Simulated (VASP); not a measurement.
# SnI3 (Pm-3m) in VASP: further runs

The runs below take SnI3 through relaxation of cell and atoms, single point, with PBE.

All numbers are computed with VASP 6.6.1; they aren't measurements. Logs are shortened: lines on timing, memory, paths and dates and some standing lists are left out, and cuts for length are marked.

## (1) The cell of the first run

Symmetry: Pm-3m, No. 221, cubic system. Conventional cell: a = 5.268 Å, b = 5.268 Å, c = 5.268 Å, α = 90.00°, β = 90.00°, γ = 90.00°. Within 4.9 Å of Sn (site symmetry m-3m) lie 12 I at 3.73 Å. Within 4.9 Å of I (site symmetry 4/mmm) lie 4 Sn at 3.73 Å and 8 I at 3.73 Å.

## (2) Relaxation of cell and atoms, PBE

Contents of INCAR:

```
SYSTEM = SnI3
ALGO     = Normal         ! electronic algorithm
EDIFF    = 1E-7           ! SCF threshold, eV
EDIFFG   = -0.01          ! ionic threshold
ENCUT    = 500            ! plane-wave cutoff, eV
GGA      = PE             ! functional
GGA_COMPAT= .FALSE.      
IBRION   = 2              ! ionic algorithm
ISIF     = 3              ! what is computed and relaxed
ISMEAR   = -1             ! smearing method
LASPH    = .TRUE.         ! aspherical terms in the spheres
LCHARG   = .FALSE.        ! write CHGCAR
LREAL    = .FALSE.        ! projectors in reciprocal space
LWAVE    = .FALSE.        ! write WAVECAR
NELM     = 120            ! most SCF steps
NELMIN   = 4            
NSW      = 60             ! ionic steps
PREC     = Accurate       ! precision mode
SIGMA    = 0.1365         ! smearing width, eV
```

Contents of KPOINTS:

```
k-points
0
G
  4 4 4
  0 0 0
```

Contents of POSCAR:

```
SnI3
1.0
    5.2680590000      0.0000000000      0.0000000000
    0.0000000000      5.2680590000      0.0000000000
    0.0000000000      0.0000000000      5.2680590000
Sn I
1 3
Direct
    0.0000000000      0.0000000000      0.0000000000
    0.0000000000      0.5000000000      0.5000000000
    0.5000000000      0.0000000000      0.5000000000
    0.5000000000      0.5000000000      0.0000000000
```

Potentials or basis: VASP PAW PBE potentials, release 64 (Sn_d, I).

Command:

```sh
$ cat potpaw_PBE.64/Sn_d/POTCAR potpaw_PBE.64/I/POTCAR > POTCAR
$ mpirun -np 1 vasp_std > vasp.out
```

OUTCAR:

```text
SYSTEM = SnI3
   EDIFF = 1E-7
   EDIFFG = -0.01
   ENCUT = 500
   GGA = PE
   IBRION = 2
   ISIF = 3
   ISMEAR = -1
   LASPH = .TRUE.
   LREAL = .FALSE.
   NELM = 120
   NELMIN = 4
   NSW = 60
   PREC = Accurate

 ion  position               nearest neighbor table
   1  0.000  0.000  0.000-
   2  0.000  0.500  0.500-
   3  0.500  0.000  0.500-
   4  0.500  0.500  0.000-

  LATTYP: Found a simple cubic cell.
 ALAT       =     5.2680590000

  Lattice vectors:

 A1 = (   5.2680590000,   0.0000000000,   0.0000000000)
 A2 = (   0.0000000000,   5.2680590000,   0.0000000000)
 A3 = (   0.0000000000,   0.0000000000,   5.2680590000)

Analysis of symmetry for initial positions (statically):
=====================================================================
 Subroutine PRICEL returns:
 Original cell was already a primitive cell.

 Routine SETGRP: Setting up the symmetry group for a
 simple cubic supercell.

 Subroutine GETGRP returns: Found 48 space group operations
 (whereof 48 operations were pure point group operations)
 out of a pool of 48 trial point group operations.

The static configuration has the point symmetry O_h .

Analysis of symmetry for dynamics (positions and initial velocities):
=====================================================================
 Subroutine PRICEL returns:
 Original cell was already a primitive cell.

 Routine SETGRP: Setting up the symmetry group for a
 simple cubic supercell.

 Subroutine GETGRP returns: Found 48 space group operations
 (whereof 48 operations were pure point group operations)
 out of a pool of 48 trial point group operations.

The dynamic configuration has the point symmetry O_h .

 Subroutine INISYM returns: Found 48 space group operations
 (whereof 48 operations are pure point group operations),
 and found     1 'primitive' translations

----------------------------------------------------------------------------------------

                                     Primitive cell

  volume of cell :     146.2015

  direct lattice vectors                    reciprocal lattice vectors
     5.268059000  0.000000000  0.000000000     0.189823235  0.000000000  0.000000000
     0.000000000  5.268059000  0.000000000     0.000000000  0.189823235  0.000000000
     0.000000000  0.000000000  5.268059000     0.000000000  0.000000000  0.189823235

  length of vectors
     5.268059000  5.268059000  5.268059000     0.189823235  0.189823235  0.189823235

  position of ions in fractional coordinates (direct lattice)
     0.000000000  0.000000000  0.000000000
     0.000000000  0.500000000  0.500000000
     0.500000000  0.000000000  0.500000000
     0.500000000  0.500000000  0.000000000

  ion indices of the primitive-cell ions
   primitive index   ion index
                 1           1
                 2           2
                 3           3
                 4           4

----------------------------------------------------------------------------------------

 KPOINTS: k-points

Automatic generation of k-mesh.
 Grid dimensions read from file:
 generate k-points for:    4    4    4

 Generating k-lattice:

  Cartesian coordinates                     Fractional coordinates (reciprocal lattice)
     0.047455809  0.000000000  0.000000000     0.250000000  0.000000000  0.000000000
     0.000000000  0.047455809  0.000000000     0.000000000  0.250000000  0.000000000
     0.000000000  0.000000000  0.047455809     0.000000000  0.000000000  0.250000000

  Length of vectors
     0.047455809  0.047455809  0.047455809

  Shift w.r.t. Gamma in fractional coordinates (k-lattice)
     0.000000000  0.000000000  0.000000000

 Subroutine IBZKPT returns following result:
 ===========================================

 Found     10 irreducible k-points:

 Following reciprocal coordinates:
            Coordinates               Weight
  0.000000  0.000000  0.000000      1.000000
  0.250000  0.000000  0.000000      6.000000
  0.500000  0.000000  0.000000      3.000000
  0.250000  0.250000  0.000000     12.000000
  0.500000  0.250000  0.000000     12.000000
  0.500000  0.500000  0.000000      3.000000
  0.250000  0.250000  0.250000      8.000000
  0.500000  0.250000  0.250000     12.000000
  0.500000  0.500000  0.250000      6.000000
  0.500000  0.500000  0.500000      1.000000
   k-points           NKPTS =     10   k-points in BZ     NKDIM =     10   number of bands    NBANDS=     21
   number of dos      NEDOS =    301   number of ions     NIONS =      4
   total plane-waves  NPLWV =  64000
   dimension x,y,z NGX =    40 NGY =   40 NGZ =   40
   dimension x,y,z NGXF=    80 NGYF=   80 NGZF=   80
   ions per type =               1   3
   NGX,Y,Z   is equivalent  to a cutoff of  12.62, 12.62, 12.62 a.u.
   NGXF,Y,Z  is equivalent  to a cutoff of  25.25, 25.25, 25.25 a.u.
 SYSTEM =  SnI3
   PREC   = accura    normal or accurate (medium, high low for compatibility)
   ISTART =      0    job   : 0-new  1-cont  2-samecut
   ICHARG =      2    charge: 1-file 2-atom 10-const
   ISPIN  =      1    spin polarized calculation?
   LNONCOLLINEAR =      F non collinear calculations
   LSORBIT =      F    spin-orbit coupling
   LASPH  =      T    aspherical Exc in radial PAW
   ENCUT  =  500.0 eV  36.75 Ry    6.06 a.u.   9.60  9.60  9.60*2*pi/ulx,y,z
   NELM   =    120;   NELMIN=  4; NELMDL= -5     # of ELM steps
   EDIFF  = 0.1E-06   stopping-criterion for ELM
   LREAL  =      F    real-space projection
   EDIFFG = -.1E-01   stopping-criterion for IOM
   NSW    =     60    number of steps for IOM
   IBRION =      2    ionic relax: 0-MD 1-quasi-New 2-CG
   NFREE  =      1    steps in history (QN), initial steepest desc. (CG)
   ISIF   =      3    stress and relaxation
   ISYM   =      2    0-nonsym 1-usesym 2-fastsym
   POTIM  = 0.5000    time-step for ionic-motion
   TEBEG  =    0.0;   TEEND  =   0.0 temperature during run
   PSTRESS=    0.0 pullay stress
   NELECT =      35.0000    total number of electrons
   NUPDOWN=      -1.0000    fix difference up-down
   EMIN   =  10.00;   EMAX   =-10.00  energy-range for DOS
   EFERMI =   0.00;   METHOD = LEGACY
   ISMEAR =    -1;   SIGMA  =   0.14  broadening in eV -4-tet -1-fermi 0-gaus
   EFERMI_NEDOS =   21; number of points for ismear=-14 and -15
   IALGO  =     38    algorithm
   IMIX   =      4    mixing-type and parameters
     AMIX     =   0.40;   BMIX     =  1.00
     AMIX_MAG =   1.60;   BMIX_MAG =  1.00
  volume/ion in A,a.u.               =      36.55       246.65
  Fermi-wavevector in a.u.,A,eV,Ry     =   1.016514  1.920934 14.058922  1.033302
  Thomas-Fermi vector in A             =   2.149862
   LORBIT       =      0    0 simple, 1 ext, 2 COOP (PROOUT), +10 PAW based schemes
   GGA     = PE    functional components
   LHFCALC =     F    Hartree Fock is set to
   AEXX    =    0.0000 exact exchange contribution
   IVDW    =     0    specifies the selected vdW correction
   LEPSILON=     F    determine dielectric tensor
   LRPA    =     F    only Hartree local field effects (RPA)
 conjugate gradient relaxation of ions
 non-spin polarized calculation
  energy-cutoff  :      500.00
  volume of cell :      146.20
 maximum number of plane-waves:      3764
 NGX is ok and might be reduce to    40
   NGX = 19   NGY = 19   NGZ = 19

--------------------------------------- Ionic step        1  -------------------------------------------

 number of electron      34.9999995 magnetization

 Free energy of the ion-electron system (eV)
  ---------------------------------------------------
  ext. energy  EPLUGINS =         0.00000000
  ---------------------------------------------------
  free energy    TOTEN  =        -7.99515871 eV

  energy without entropy =       -7.74564361  energy(sigma->0) =       -7.87040116

------------------------ aborting loop because EDIFF is reached ----------------------------------------

  FORCE on cell =-STRESS in cart. coord.  units (eV):
  Direction    XX          YY          ZZ          XY          YZ          ZX
  --------------------------------------------------------------------------------------
  -------------------------------------------------------------------------------------
  Total       -0.5584882     -0.5584882     -0.5584882      0.0000000     -0.0000000      0.0000000
  in kB       -6.1202995     -6.1202995     -6.1202995      0.0000000     -0.0000000      0.0000000
  external PRESSURE =      -6.1202995 kB  Pullay stress =       0.0000000 kB
[... 23 lines left out ...]
  energy  without entropy=       -7.7456436128  energy(sigma->0) =       -7.87040116

--------------------------------------- Ionic step        2  -------------------------------------------

 number of electron      34.9999984 magnetization

 E-fermi :   4.7179     XC(G=0):  -8.9952

 val. band max:        4.6348894582   @ k =   0.2500   0.2500   0.2500
 cond. band min:       4.7405778620   @ k =   0.5000   0.5000   0.0000
 fundamental gap:      0.1056884038
 Fermi energy:         4.7179313715

 k-point     1 :       0.0000    0.0000    0.0000
  band No.  band energies     occupation
      1     -17.6896      2.00000
      2     -17.6896      2.00000
      3     -17.6866      2.00000
      4     -17.6866      2.00000
      5     -17.6866      2.00000
      6      -8.3575      2.00000
[... 264 lines left out ...]
  energy  without entropy=       -7.7575201525  energy(sigma->0) =       -7.87993629

--------------------------------------- Ionic step        3  -------------------------------------------

 number of electron      34.9999982 magnetization

 Free energy of the ion-electron system (eV)
  ---------------------------------------------------
  ext. energy  EPLUGINS =         0.00000000
  ---------------------------------------------------
  free energy    TOTEN  =        -8.00286783 eV

  energy without entropy =       -7.75961965  energy(sigma->0) =       -7.88124374

 E-fermi :   4.7943     XC(G=0):  -9.0258

 val. band max:        4.7118028844   @ k =   0.2500   0.2500   0.2500
 cond. band min:       4.8215240733   @ k =   0.5000   0.5000   0.0000
 fundamental gap:      0.1097211889
 Fermi energy:         4.7943310557

 k-point     1 :       0.0000    0.0000    0.0000
  band No.  band energies     occupation
      1     -17.6017      2.00000
      2     -17.6017      2.00000
      3     -17.5987      2.00000
      4     -17.5987      2.00000
      5     -17.5987      2.00000
      6      -8.3190      2.00000
[... 260 lines left out ...]
  FREE ENERGIE OF THE ION-ELECTRON SYSTEM (eV)
  ---------------------------------------------------
  free  energy   TOTEN  =        -8.0028678265 eV

  energy  without entropy=       -7.7596196469  energy(sigma->0) =       -7.88124374

 reached required accuracy - stopping structural energy minimisation
```

Run time: 78 s. Hardware: 1 thread of Intel Xeon (Emerald Rapids), shared host; peak memory 0.25 GiB.

What came out:

- Free energy: -8.0029 eV
- Relaxed volume: 35.57 Å³/atom
- Relaxed cell: a = 5.221 Å, b = 5.221 Å, c = 5.221 Å, α = 90.00°, β = 90.00°, γ = 90.00°
- Space group after relaxing (to 0.1 Å): Pm-3m (No. 221)
- Energy gained by relaxing: 1.9 meV/atom
- Ionic steps: 3
- Pressure after relaxing: 0.0 GPa
- Band gap on the k mesh: zero (an odd number of electrons rules out a gap without spin polarisation)

Step by step:
| step | energy change (eV) | largest force (eV/Å) | pressure (GPa) | volume (Å³) |
| --- | --- | --- | --- | --- |
| 1 | 0.0000 | 0.0000 | -0.61 | 146.20 |
| 2 | -0.0072 | 0.0000 | -0.16 | 143.27 |
| 3 | -0.0077 | 0.0000 | 0.00 | 142.29 |

Final structure:
```
Sn I
1.0
     5.22071    0.00000    0.00000
     0.00000    5.22071    0.00000
     0.00000    0.00000    5.22071
Sn I
1 3
Direct
  0.00000 0.00000 0.00000
  0.00000 0.50000 0.50000
  0.50000 0.00000 0.50000
  0.50000 0.50000 0.00000
```

Caveat: spin-orbit coupling is left out, which moves the levels of the heavy elements; an odd number of electrons without spin polarisation forces a metal; a magnetic or distorted state may lie lower.

## (3) Single point, PBE

This run uses another cell than the first one, of 35.57 Å³/atom.

Contents of INCAR:

```
PREC = Accurate
ENCUT = 500
EDIFF = 1E-6
ISMEAR = -1
SIGMA = 0.1365
LREAL = F
LASPH = T
NELM = 120
ALGO = Normal
ISIF = 2
LWAVE = F
LCHARG = F
GGA = PE
NBANDS = 26
GGA_COMPAT = F
```

Contents of KPOINTS:

```
Automatic mesh
0
Gamma
  4 4 4
```

Contents of POSCAR:

```
SnI3
1.0
    5.2207679549      0.0000000000      0.0000000000
    0.0000000000      5.2207679549      0.0000000000
    0.0000000000      0.0000000000      5.2207679549
Sn I
1 3
Direct
    0.0000000000      0.0000000000      0.0000000000
    0.0000000000      0.5000000000      0.5000000000
    0.5000000000      0.0000000000      0.5000000000
    0.5000000000      0.5000000000      0.0000000000
```

Potentials or basis: VASP PAW PBE potentials, release 64 (Sn_d, I).

Command:

```sh
$ cat potpaw_PBE.64/Sn_d/POTCAR potpaw_PBE.64/I/POTCAR > POTCAR
$ mpirun -np 1 vasp_std > vasp.out
```

OUTCAR:

```text
PREC = Accurate
   ENCUT = 500
   EDIFF = 1E-6
   ISMEAR = -1
   LREAL = F
   LASPH = T
   NELM = 120
   ISIF = 2
   GGA = PE

 ion  position               nearest neighbor table
   1  0.000  0.000  0.000-
   2  0.000  0.500  0.500-
   3  0.500  0.000  0.500-
   4  0.500  0.500  0.000-

  LATTYP: Found a simple cubic cell.
 ALAT       =     5.2207679549

  Lattice vectors:

 A1 = (   5.2207679549,   0.0000000000,   0.0000000000)
 A2 = (   0.0000000000,   5.2207679549,   0.0000000000)
 A3 = (   0.0000000000,   0.0000000000,   5.2207679549)

Analysis of symmetry for initial positions (statically):
=====================================================================
 Subroutine PRICEL returns:
 Original cell was already a primitive cell.

 Routine SETGRP: Setting up the symmetry group for a
 simple cubic supercell.

 Subroutine GETGRP returns: Found 48 space group operations
[... 149 lines left out ...]
  ---------------------------------------------------
  free energy    TOTEN  =        -8.00252259 eV

  energy without entropy =       -7.75920309  energy(sigma->0) =       -7.88086284

 E-fermi :   4.7941     XC(G=0):  -9.0257

 val. band max:        4.7115924070   @ k =   0.2500   0.2500   0.2500
 cond. band min:       4.8212536490   @ k =   0.5000   0.5000   0.0000
 fundamental gap:      0.1096612420
 Fermi energy:         4.7940898511

 k-point     1 :       0.0000    0.0000    0.0000
  band No.  band energies     occupation
      1     -17.6036      2.00000
      2     -17.6036      2.00000
      3     -17.6006      2.00000
      4     -17.6006      2.00000
      5     -17.6006      2.00000
      6      -8.3191      2.00000
[... 279 lines left out ...]
     25      12.3777      0.00000
     26      13.4616      0.00000

------------------------ aborting loop because EDIFF is reached ----------------------------------------

  FORCE on cell =-STRESS in cart. coord.  units (eV):
  Direction    XX          YY          ZZ          XY          YZ          ZX
  --------------------------------------------------------------------------------------
  -------------------------------------------------------------------------------------
  Total        0.0074129      0.0074129      0.0074129      0.0000000     -0.0000000      0.0000000
  in kB        0.0834632      0.0834632      0.0834632      0.0000000     -0.0000000      0.0000000
  external PRESSURE =       0.0834632 kB  Pullay stress =       0.0000000 kB

 VOLUME and BASIS-vectors are now :
 -----------------------------------------------------------------------------
  energy-cutoff  :      500.00
  volume of cell :      142.30
      direct lattice vectors                 reciprocal lattice vectors
     5.220767955  0.000000000  0.000000000     0.191542702  0.000000000  0.000000000
     0.000000000  5.220767955  0.000000000     0.000000000  0.191542702  0.000000000
     0.000000000  0.000000000  5.220767955     0.000000000  0.000000000  0.191542702

 POSITION                                       TOTAL-FORCE (eV/Angst)
 -----------------------------------------------------------------------------------
      0.00000      0.00000      0.00000         0.000000      0.000000      0.000000
      0.00000      2.61038      2.61038         0.000000      0.000000      0.000000
      2.61038      0.00000      2.61038         0.000000      0.000000      0.000000
      2.61038      2.61038      0.00000         0.000000      0.000000      0.000000
 -----------------------------------------------------------------------------------
    total drift:                                0.000000     -0.000000     -0.000000

  FREE ENERGIE OF THE ION-ELECTRON SYSTEM (eV)
  ---------------------------------------------------
  free  energy   TOTEN  =        -8.0025225939 eV

  energy  without entropy=       -7.7592030866  energy(sigma->0) =       -7.88086284
```

OSZICAR:

```text
N       E                     dE             d eps       ncg     rms          rms(c)
DAV:   1     0.268407357791E+03    0.26841E+03   -0.14047E+04   520   0.126E+03
DAV:   2     0.250475504918E+02   -0.24336E+03   -0.23174E+03   568   0.308E+02
DAV:   3    -0.719399824971E+01   -0.32242E+02   -0.31230E+02   612   0.111E+02
DAV:   4    -0.857208951980E+01   -0.13781E+01   -0.13698E+01   630   0.247E+01
DAV:   5    -0.862455404932E+01   -0.52465E-01   -0.52458E-01   756   0.499E+00    0.557E+00
DAV:   6    -0.807114508839E+01    0.55341E+00   -0.63085E-01   632   0.441E+00    0.341E+00
DAV:   7    -0.801185849897E+01    0.59287E-01   -0.43028E-01   652   0.243E+00    0.128E+00
DAV:   8    -0.805275110264E+01   -0.40893E-01   -0.35191E-01   636   0.319E+00    0.739E-01
DAV:   9    -0.800178890144E+01    0.50962E-01   -0.10219E-01   634   0.180E+00    0.115E-01
DAV:  10    -0.800272150711E+01   -0.93261E-03   -0.11067E-02   590   0.391E-01    0.106E-01
DAV:  11    -0.800277870587E+01   -0.57199E-04   -0.36471E-04   632   0.103E-01    0.692E-02
DAV:  12    -0.800251644729E+01    0.26226E-03   -0.57288E-04   622   0.120E-01    0.169E-02
DAV:  13    -0.800252301879E+01   -0.65715E-05   -0.52666E-05   580   0.291E-02    0.102E-02
DAV:  14    -0.800252259386E+01    0.42493E-06   -0.10799E-06   506   0.627E-03
   1 F= -.80025226E+01 E0= -.78808628E+01  d E =-.243320E+00
```

stdout:

```text
POSCAR found type information on POSCAR SnI
 POSCAR found :  2 types and       4 ions
 scaLAPACK will be used
 LDA part: xc-table for (Slater+PW92), standard interpolation
 POSCAR, INCAR and KPOINTS ok, starting setup
 FFT: planning ... GRIDC
 FFT: planning ... GRID_SOFT
 FFT: planning ... GRID
 WAVECAR not read
 entering main loop
```

It took 36 s on 1 thread of Intel Xeon 8481C, shared host; peak memory 0.25 GiB.

Results:

```yaml
Free_energy: -8.0025 eV
Pressure: 0.0 GPa
Band_gap_on_the_k_mesh: zero (an odd number of electrons rules out a gap without spin polarisation)
```

Caveat: spin-orbit coupling is left out, which moves the levels of the heavy elements; an odd number of electrons without spin polarisation forces a metal; a magnetic or distorted state may lie lower.

The gap in the log of VASP goes by the Fermi energy; the results here count the filled bands.